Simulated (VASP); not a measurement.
# MoSeS (P4/nmm) in VASP: relaxation of cell and atoms with PBEsol

Aim: the relaxation of cell and atoms of MoSeS with PBEsol.

All numbers are computed with VASP 6.6.1; they aren't measurements. Logs are shortened: lines on timing, memory, paths and dates and some standing lists are left out, and cuts for length are marked.

## 1. The cell of the first run

It takes space group P4/nmm (No. 129, tetragonal). The conventional cell has a = 4.135 Å, b = 4.135 Å, c = 7.298 Å, α = 90.00°, β = 90.00°, γ = 90.00°. Mo (site symmetry 4mm) has 4 S at 2.51 Å and 5 Se at 3.15 to 3.28 Å within 3.3 Å. Se (site symmetry 4mm) has 6 Mo at 3.15 to 4.01 Å and 4 S at 3.31 Å and 8 Se at 3.61 to 4.13 Å within 4.2 Å. Within 3.4 Å of S (site symmetry -4m2) lie 4 Mo at 2.51 Å and 4 S at 2.92 Å and 4 Se at 3.31 Å.

## 2. Relaxation of cell and atoms, PBEsol

Contents of INCAR:

```
SYSTEM = MoSeS
ALGO = Normal ; EDIFF = 1E-7
EDIFFG = -0.01 ; ENCUT = 500
GGA = PS ; GGA_COMPAT = .False.
IBRION = 2 ; ISIF = 3
ISMEAR = -1 ; LASPH = .True.
LCHARG = .False. ; LREAL = .False.
LWAVE = .False. ; NELM = 120
NELMIN = 4 ; NSW = 100
PREC = Accurate ; SIGMA = 0.03
```

Contents of KPOINTS:

```
k-points
0
Gamma
  6 6 4
  0 0 0
```

Contents of POSCAR:

```
MoSeS
1.0
    4.1345091000      0.0000000000      0.0000000000
    0.0000000000      4.1345091000      0.0000000000
    0.0000000000      0.0000000000      7.2981097500
Mo Se S
2 2 2
Direct
    0.0000000000      0.5000000000      0.8048321900
    0.5000000000      0.0000000000      0.1951678100
    0.5000000000      0.0000000000      0.6450958200
    0.0000000000      0.5000000000      0.3549041800
    0.5000000000      0.5000000000      0.0000000000
    0.0000000000      0.0000000000      0.0000000000
```

Potentials or basis: VASP PAW PBE potentials, release 64 (Mo_sv, Se, S).

Run with:

```
$ cat potpaw_PBE.64/Mo_sv/POTCAR potpaw_PBE.64/Se/POTCAR potpaw_PBE.64/S/POTCAR > POTCAR
$ mpirun -np 1 vasp_std > vasp.out
```

OUTCAR:

```text
SYSTEM = MoSeS
   EDIFF = 1E-7
   EDIFFG = -0.01
   ENCUT = 500
   GGA = PS
   IBRION = 2
   ISIF = 3
   ISMEAR = -1
   LASPH = .True.
   LREAL = .False.
   NELM = 120
   NELMIN = 4
   NSW = 100
   PREC = Accurate

 ion  position               nearest neighbor table
   1  0.000  0.500  0.805-   5 2.51   6 2.51   6 2.51   5 2.51
   2  0.500  0.000  0.195-   5 2.51   6 2.51   5 2.51   6 2.51
   3  0.500  0.000  0.645-
   4  0.000  0.500  0.355-
   5  0.500  0.500  0.000-   1 2.51   2 2.51   2 2.51   1 2.51
   6  0.000  0.000  0.000-   1 2.51   2 2.51   1 2.51   2 2.51

  LATTYP: Found a simple tetragonal cell.
 ALAT       =     4.1345091000
 C/A-ratio  =     1.7651695941

  Lattice vectors:

 A1 = (   4.1345091000,   0.0000000000,   0.0000000000)
 A2 = (   0.0000000000,   4.1345091000,   0.0000000000)
 A3 = (   0.0000000000,   0.0000000000,   7.2981097500)

Analysis of symmetry for initial positions (statically):
=====================================================================
 Subroutine PRICEL returns:
 Original cell was already a primitive cell.

 Routine SETGRP: Setting up the symmetry group for a
 simple tetragonal supercell.

 Subroutine GETGRP returns: Found 16 space group operations
 (whereof  8 operations were pure point group operations)
 out of a pool of 16 trial point group operations.

The static configuration has the point symmetry D_2d.
 The point group associated with its full space group is D_4h.

Analysis of symmetry for dynamics (positions and initial velocities):
=====================================================================
 Subroutine PRICEL returns:
 Original cell was already a primitive cell.

 Routine SETGRP: Setting up the symmetry group for a
 simple tetragonal supercell.

 Subroutine GETGRP returns: Found 16 space group operations
 (whereof  8 operations were pure point group operations)
 out of a pool of 16 trial point group operations.

The dynamic configuration has the point symmetry D_2d.
 The point group associated with its full space group is D_4h.

 Subroutine INISYM returns: Found 16 space group operations
 (whereof  8 operations are pure point group operations),
 and found     1 'primitive' translations

----------------------------------------------------------------------------------------

                                     Primitive cell

[... 113 lines left out ...]
   ISMEAR =    -1;   SIGMA  =   0.03  broadening in eV -4-tet -1-fermi 0-gaus
   EFERMI_NEDOS =   21; number of points for ismear=-14 and -15
   IALGO  =     38    algorithm
   IMIX   =      4    mixing-type and parameters
     AMIX     =   0.40;   BMIX     =  1.00
     AMIX_MAG =   1.60;   BMIX_MAG =  1.00
  volume/ion in A,a.u.               =      20.79       140.31
  Fermi-wavevector in a.u.,A,eV,Ry     =   1.222897  2.310940 20.347198  1.495477
  Thomas-Fermi vector in A             =   2.358027
   LORBIT       =      0    0 simple, 1 ext, 2 COOP (PROOUT), +10 PAW based schemes
   GGA     = PS    functional components
   LHFCALC =     F    Hartree Fock is set to
   AEXX    =    0.0000 exact exchange contribution
   IVDW    =     0    specifies the selected vdW correction
   LEPSILON=     F    determine dielectric tensor
   LRPA    =     F    only Hartree local field effects (RPA)
 conjugate gradient relaxation of ions
 non-spin polarized calculation
  energy-cutoff  :      500.00
  volume of cell :      124.76
 maximum number of plane-waves:      3190
   NGX = 15   NGY = 15   NGZ = 27

--------------------------------------- Ionic step        1  -------------------------------------------

 number of electron      51.9999996 magnetization

 Free energy of the ion-electron system (eV)
  ---------------------------------------------------
  ext. energy  EPLUGINS =         0.00000000
  ---------------------------------------------------
  free energy    TOTEN  =       -39.04052866 eV

  energy without entropy =      -39.02263045  energy(sigma->0) =      -39.03157956

------------------------ aborting loop because EDIFF is reached ----------------------------------------

  FORCE on cell =-STRESS in cart. coord.  units (eV):
  Direction    XX          YY          ZZ          XY          YZ          ZX
  --------------------------------------------------------------------------------------
  -------------------------------------------------------------------------------------
  Total      -14.4533994    -14.4533994    -12.1451680      0.0000000      0.0000000      0.0000000
  in kB     -185.6189417   -185.6189417   -155.9752950      0.0000000      0.0000000      0.0000000
  external PRESSURE =    -175.7377262 kB  Pullay stress =       0.0000000 kB
[... 27 lines left out ...]
--------------------------------------- Ionic step        2  -------------------------------------------

 number of electron      51.9999999 magnetization

 E-fermi :  11.0285     XC(G=0): -12.3904

 val. band max:       11.0112246272   @ k =   0.1667   0.0000   0.0000
 cond. band min:      11.1173231725   @ k =   0.3333   0.3333   0.2500
 fundamental gap:      0.1060985453
 Fermi energy:        11.0285078060

 k-point     1 :       0.0000    0.0000    0.0000
  band No.  band energies     occupation
      1     -50.1406      2.00000
      2     -50.1290      2.00000
      3     -24.5253      2.00000
      4     -24.5253      2.00000
      5     -24.4750      2.00000
      6     -24.4750      2.00000
[... 880 lines left out ...]
  FREE ENERGIE OF THE ION-ELECTRON SYSTEM (eV)
  ---------------------------------------------------
  free  energy   TOTEN  =       -40.4192443335 eV

  energy  without entropy=      -40.4083520856  energy(sigma->0) =      -40.41379821

[... ionic steps 4 to 15 ...]

--------------------------------------- Ionic step       16  -------------------------------------------

 number of electron      51.9999999 magnetization

------------------------ aborting loop because EDIFF is reached ----------------------------------------
[... 75 lines left out ...]
--------------------------------------- Ionic step       18  -------------------------------------------

 number of electron      51.9999999 magnetization

 Free energy of the ion-electron system (eV)
  ---------------------------------------------------
  ext. energy  EPLUGINS =         0.00000000
  ---------------------------------------------------
  free energy    TOTEN  =       -40.90075254 eV

  energy without entropy =      -40.88235521  energy(sigma->0) =      -40.89155387

 E-fermi :   9.2034     XC(G=0): -11.7972

 val. band max:        9.2034076975   @ k =   0.1667   0.1667   0.2500
 cond. band min:       9.2127086425   @ k =   0.1667   0.0000   0.0000
 fundamental gap:      0.0093009450
 Fermi energy:         9.2034416724

 k-point     1 :       0.0000    0.0000    0.0000
  band No.  band energies     occupation
      1     -52.1422      2.00000
      2     -52.1395      2.00000
      3     -26.3296      2.00000
      4     -26.3296      2.00000
      5     -26.3146      2.00000
      6     -26.3146      2.00000
[... 840 lines left out ...]
  FREE ENERGIE OF THE ION-ELECTRON SYSTEM (eV)
  ---------------------------------------------------
  free  energy   TOTEN  =       -40.9007525395 eV

  energy  without entropy=      -40.8823552096  energy(sigma->0) =      -40.89155387

 reached required accuracy - stopping structural energy minimisation
```

OSZICAR:

```text
N       E                     dE             d eps       ncg     rms          rms(c)
DAV:   1     0.412321653554E+03    0.41232E+03   -0.27996E+04  2092   0.150E+03
DAV:   2    -0.151200672959E+02   -0.42744E+03   -0.41860E+03  2243   0.374E+02
DAV:   3    -0.416718962755E+02   -0.26552E+02   -0.26097E+02  2543   0.753E+01
[... 214 lines left out ...]
DAV:   4    -0.409007550670E+02    0.33985E-04   -0.15954E-04  2150   0.800E-02    0.145E-02
DAV:   5    -0.409007540577E+02    0.10093E-05   -0.74220E-06  2378   0.147E-02    0.925E-03
DAV:   6    -0.409007530835E+02    0.97412E-06   -0.95407E-07  2054   0.479E-03    0.341E-03
DAV:   7    -0.409007525468E+02    0.53678E-06   -0.13348E-07  1268   0.218E-03    0.493E-04
DAV:   8    -0.409007525395E+02    0.72478E-08   -0.25483E-08  1140   0.996E-04
  18 F= -.40900753E+02 E0= -.40891554E+02  d E =-.110569E-03
```

CONTCAR:

```text
MoSeS
   1.00000000000000
     3.8857561910204179    0.0000000000000000   -0.0000000000000000
     0.0000000000000000    3.8857561910204179    0.0000000000000000
     0.0000000000000000    0.0000000000000000    6.6319303851814491
  Mo              Se              S
     2     2     2
Direct
     1.0000000000000000    0.5000000000000000    0.7850982763098286
     0.5000000000000000    1.0000000000000000    0.2149017236901712
     0.5000000000000000    0.0000000000000000    0.6159006495057291
     0.0000000000000000    0.5000000000000000    0.3840993504942707
     0.5000000000000000    0.5000000000000000    1.0000000000000000
     0.0000000000000000    1.0000000000000000    1.0000000000000000

  0.00000000E+00  0.00000000E+00  0.00000000E+00
  0.00000000E+00  0.00000000E+00  0.00000000E+00
  0.00000000E+00  0.00000000E+00  0.00000000E+00
  0.00000000E+00  0.00000000E+00  0.00000000E+00
  0.00000000E+00  0.00000000E+00  0.00000000E+00
  0.00000000E+00  0.00000000E+00  0.00000000E+00
```

It took 24 min on 1 thread of Oxide Virtual Turin-like, shared host; peak memory 0.25 GiB.

What came out:

- Free energy: -40.9008 eV
- Relaxed volume: 16.69 Å³/atom
- Relaxed cell: a = 3.886 Å, b = 3.886 Å, c = 6.632 Å, α = 90.00°, β = 90.00°, γ = 90.00°
- Space group after relaxing (to 0.1 Å): P4/nmm (No. 129)
- Energy gained by relaxing: 310.0 meV/atom
- Ionic steps: 18
- Pressure after relaxing: 0.0 GPa
- Band gap on the k mesh: zero (bands 26 and 27 overlap by 0.82 eV)

Step by step:
```csv
step,energy change (eV),largest force (eV/Å),pressure (GPa),volume (Å³)
1,0.0000,0.4495,-17.57,124.76
2,0.1502,5.5011,35.08,87.93
3,-1.3787,1.7634,-0.88,104.44
4,-1.3802,1.8361,-0.24,103.98
5,-1.6398,0.7602,0.08,101.22
6,-1.6977,0.7208,0.75,99.64
7,-1.7012,0.7016,1.08,99.01
8,-1.7973,0.4381,-0.75,99.80
9,-1.8272,0.4611,-1.67,100.38
10,-1.8285,0.5261,-1.85,100.53
11,-1.8222,0.1512,4.01,97.43
12,-1.8471,0.3248,0.74,99.08
13,-1.8587,0.1005,0.13,99.84
14,-1.8600,0.0420,-0.12,100.17
15,-1.8600,0.0423,-0.11,100.15
16,-1.8601,0.0253,0.17,100.01
17,-1.8601,0.0237,0.11,100.04
18,-1.8602,0.0020,-0.01,100.14
```

Final structure:
```xyz
6
Lattice="3.8858 0.0000 0.0000 0.0000 3.8858 0.0000 0.0000 0.0000 6.6319" Properties=species:S:1:pos:R:3 pbc="T T T"
Mo    3.8858    1.9429    5.2067
Mo    1.9429    3.8858    1.4252
Se    1.9429    0.0000    4.0846
Se    0.0000    1.9429    2.5473
S     1.9429    1.9429    6.6319
S     0.0000    3.8858    6.6319
```

Caveat: the volume moved by over 15 % at a fixed basis, so the end points are rough; the PAW data sets were made with another functional, which shifts forces and pressure a little.
